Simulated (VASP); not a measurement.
Calculation: PBEsol GGA, VASP's PBE PAW potentials (set 64) (plane waves; VASP).

VASP input:

KPOINTS:
```
Automatic mesh
0
Gamma
18 18 3
0 0 0
```

### POSCAR
```
MoSeS
1
    3.2000224352     0.0000000000     0.0000000000
   -1.6000112176     2.7713007049     0.0000000000
    0.0000000000    -0.0000000000    16.4132367553
Mo Se S
2 2 2
Direct
  0.3333330000   0.6666670000   0.1090609008
  0.6666670000   0.3333330000   0.4928003450
  0.3333330000   0.6666670000   0.5958151467
  0.3333330000   0.6666670000   0.3896626431
  0.6666670000   0.3333330000   0.0153436616
  0.6666670000   0.3333330000   0.2029173027
```

**INCAR**
```
ALGO = Normal
CSHIFT = 0.1
EDIFF = 1E-7
ENCUT = 400
GGA = PS
ISMEAR = 0
LASPH = .TRUE.
LCHARG = .FALSE.
LMAXMIX = 4
LOPTICS = .TRUE.
LREAL = .FALSE.
LWAVE = .FALSE.
NBANDS = 93
NEDOS = 1001
NELM = 100
PREC = Accurate
SIGMA = 0.01
SYSTEM = MoSeS
```

POTCAR, in this order: Mo_sv Se S (PBE.64 set). Program: vasp_std.

The cell holds one MoS2 and one MoSe2 layer, with only a narrow vacuum between this bilayer and its periodic images, so it isn't a well-isolated sheet. Values per volume refer to the whole cell.

Question: Estimate the energy per atom (σ→0), band gap (on the k-mesh).

Answer: 
The energy per atom (σ→0) is -7.495 eV/atom and the band gap (on the k-mesh) is 0.92 eV.

OSZICAR:
```
...
DAV:  13    -0.449726026021E+02   -0.24352E-03   -0.44448E-05 20050   0.224E-02    0.329E-02
DAV:  14    -0.449727262572E+02   -0.12366E-03   -0.29448E-05 20192   0.149E-02    0.172E-02
DAV:  15    -0.449727555103E+02   -0.29253E-04   -0.91371E-06 20198   0.793E-03    0.879E-03
DAV:  16    -0.449727528434E+02    0.26669E-05   -0.10359E-05 19664   0.812E-03    0.666E-03
DAV:  17    -0.449727529922E+02   -0.14879E-06   -0.16367E-07 22076   0.107E-03    0.280E-03
DAV:  18    -0.449727530206E+02   -0.28342E-07   -0.11694E-07 18885   0.788E-04
   1 F= -.44972753E+02 E0= -.44972753E+02  d E =-.592068E-58
 imaginary and real dielectric function
```

The cell is a sheet with vacuum, built from a database entry that may be metastable or hypothetical.
